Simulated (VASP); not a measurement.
These are LDA (Ceperley-Alder, Perdew-Zunger), VASP's LDA PAW potentials (set 64) (plane waves; VASP) values and carry that method's errors.

The input files of a VASP run:

### KPOINTS
```
Automatic mesh
0
Gamma
8 8 8
0 0 0
```

POSCAR:
```
In2Pt
1
    0.0000000000     3.1623536426     3.1623536426
    3.1623536426    -0.0000000000     3.1623536426
    3.1623536426     3.1623536426     0.0000000000
In Pt
2 1
Direct
  0.2500000000   0.2500000000   0.2500000000
  0.7500000000   0.7500000000   0.7500000000
  0.0000000000   0.0000000000   0.0000000000
```

### INCAR
```
ALGO = Normal
EDIFF = 1E-6
EDIFFG = -0.02
ENCUT = 400
IBRION = 2
ISIF = 3
ISMEAR = 1
LASPH = T
LCHARG = F
LMAXMIX = 6
LREAL = F
LWAVE = F
NELM = 100
NSW = 60
PREC = Accurate
SIGMA = 0.1
SYSTEM = In2Pt
```

POTCAR, in this order: In_d Pt (LDA.64 set). Program: vasp_std.

The run wrote:

File OUTCAR:
```
 ion  position               nearest neighbor table
   1  0.250  0.250  0.250-   3 2.74   3 2.74   3 2.74   3 2.74   2 3.16   2 3.16   2 3.16   2 3.16
                             2 3.16   2 3.16
   2  0.750  0.750  0.750-   3 2.74   3 2.74   3 2.74   3 2.74   1 3.16   1 3.16   1 3.16   1 3.16
                             1 3.16   1 3.16
   3  0.000  0.000  0.000-   1 2.74   2 2.74   2 2.74   2 2.74   2 2.74   1 2.74   1 2.74   1 2.74
  LATTYP: Found a face centered cubic cell.
 ALAT       =     6.3247072852
 Subroutine PRICEL returns:
 Original cell was already a primitive cell.
 Subroutine GETGRP returns: Found 48 space group operations
The static configuration has the point symmetry O_h .
The dynamic configuration has the point symmetry O_h .
 Subroutine INISYM returns: Found 48 space group operations
 Subroutine IBZKPT returns following result:
 Found     29 irreducible k-points:

 Following reciprocal coordinates:
            Coordinates               Weight
  0.000000  0.000000  0.000000      1.000000
  0.125000  0.000000  0.000000      8.000000
  0.250000  0.000000  0.000000      8.000000
  0.375000  0.000000  0.000000      8.000000
  0.500000  0.000000  0.000000      4.000000
  0.125000  0.125000  0.000000      6.000000
...
```

OSZICAR:
```
       N       E                     dE             d eps       ncg     rms          rms(c)
DAV:   1     0.298882863156E+03    0.29888E+03   -0.15446E+04  1298   0.190E+03
DAV:   2     0.114217398187E+02   -0.28746E+03   -0.28007E+03  1318   0.436E+02
DAV:   3    -0.151465096105E+02   -0.26568E+02   -0.26001E+02  1554   0.153E+02
DAV:   4    -0.158477565106E+02   -0.70125E+00   -0.70075E+00  1470   0.270E+01
DAV:   5    -0.158844742125E+02   -0.36718E-01   -0.36713E-01  2010   0.517E+00    0.901E+00
DAV:   6    -0.155635743414E+02    0.32090E+00   -0.73936E-01  1450   0.945E+00    0.397E+00
DAV:   7    -0.154776527990E+02    0.85922E-01   -0.11949E-01  1740   0.537E+00    0.179E+00
DAV:   8    -0.154602133166E+02    0.17439E-01   -0.37883E-02  1664   0.148E+00    0.414E-01
DAV:   9    -0.154592567208E+02    0.95660E-03   -0.41637E-03  1784   0.104E+00    0.134E-01
DAV:  10    -0.154592408597E+02    0.15861E-04   -0.31333E-04  1808   0.246E-01    0.555E-02
DAV:  11    -0.154592364652E+02    0.43945E-05   -0.36376E-05  1992   0.582E-02    0.144E-02
DAV:  12    -0.154592369246E+02   -0.45937E-06   -0.12723E-06  1132   0.927E-03
   1 F= -.15459237E+02 E0= -.15458841E+02  d E =-.154592E+02
       N       E                     dE             d eps       ncg     rms          rms(c)
DAV:   1    -0.154843758681E+02   -0.25139E-01   -0.58800E-01  1552   0.126E+01    0.103E+00
DAV:   2    -0.154617536670E+02    0.22622E-01   -0.68746E-02  1480   0.378E+00    0.333E-01
DAV:   3    -0.154593717847E+02    0.23819E-02   -0.63023E-03  1762   0.152E+00    0.125E-01
DAV:   4    -0.154590369217E+02    0.33486E-03   -0.91300E-04  1784   0.459E-01    0.122E-01
DAV:   5    -0.154590187081E+02    0.18214E-04   -0.36641E-05  1436   0.517E-02    0.841E-02
DAV:   6    -0.154589975790E+02    0.21129E-04   -0.32457E-05  1604   0.500E-02    0.164E-02
DAV:   7    -0.154589978124E+02   -0.23341E-06   -0.27051E-06  1296   0.186E-02
   2 F= -.15458998E+02 E0= -.15458618E+02  d E =0.239112E-03
       N       E                     dE             d eps       ncg     rms          rms(c)
DAV:   1    -0.154687296410E+02   -0.97321E-02   -0.21782E-01  1546   0.777E+00    0.614E-01
DAV:   2    -0.154604886730E+02    0.82410E-02   -0.24865E-02  1468   0.226E+00    0.205E-01
DAV:   3    -0.154596052502E+02    0.88342E-03   -0.23040E-03  1774   0.915E-01    0.761E-02
DAV:   4    -0.154594777796E+02    0.12747E-03   -0.34807E-04  1784   0.288E-01    0.717E-02
DAV:   5    -0.154594731985E+02    0.45811E-05   -0.11851E-05  1414   0.300E-02    0.554E-02
DAV:   6    -0.154594634103E+02    0.97882E-05   -0.13326E-05  1442   0.279E-02    0.110E-02
DAV:   7    -0.154594634274E+02   -0.17140E-07   -0.14309E-06   940   0.167E-02
   3 F= -.15459463E+02 E0= -.15459072E+02  d E =-.226503E-03
```

### OUTCAR
```
------------------------ aborting loop because EDIFF is reached ----------------------------------------
  FORCE on cell =-STRESS in cart. coord.  units (eV):
  Direction    XX          YY          ZZ          XY          YZ          ZX
  --------------------------------------------------------------------------------------
  Total        0.0038864      0.0038864      0.0038864      0.0000000      0.0000000      0.0000000
  in kB        0.0987400      0.0987400      0.0987400      0.0000000      0.0000000      0.0000000
  external PRESSURE =       0.0987400 kB  Pullay stress =       0.0000000 kB
  volume of cell :       63.06
      direct lattice vectors                 reciprocal lattice vectors
     0.000000000  3.159204237  3.159204237    -0.158267704  0.158267704  0.158267704
     3.159204237  0.000000000  3.159204237     0.158267704 -0.158267704  0.158267704
     3.159204237  3.159204237 -0.000000000     0.158267704  0.158267704 -0.158267704
  FREE ENERGIE OF THE ION-ELECTRON SYSTEM (eV)
  ---------------------------------------------------
  free  energy   TOTEN  =       -15.4594634274 eV

  energy  without entropy=      -15.4582905463  energy(sigma->0) =      -15.45907247

 reached required accuracy - stopping structural energy minimisation
```
(Selected blocks of OUTCAR.)

File CONTCAR:
```
In2Pt
   1.00000000000000
     0.0000000000000000    3.1592042366066337    3.1592042366066337
     3.1592042366066337    0.0000000000000000    3.1592042366066337
     3.1592042366066337    3.1592042366066337   -0.0000000000000000
  In              Pt
     2     1
Direct
     0.2500000000000000    0.2500000000000000    0.2500000000000000
     0.7500000000000000    0.7500000000000000    0.7500000000000000
     0.0000000000000000    0.0000000000000000    0.0000000000000000
```

The structure comes from a computed database's In2Pt entry (Fm-3m); how it stands against other phases isn't given here. This run relaxes it. Symmetry was kept, so distortions that lower it aren't found. The start is the result of an earlier pass.
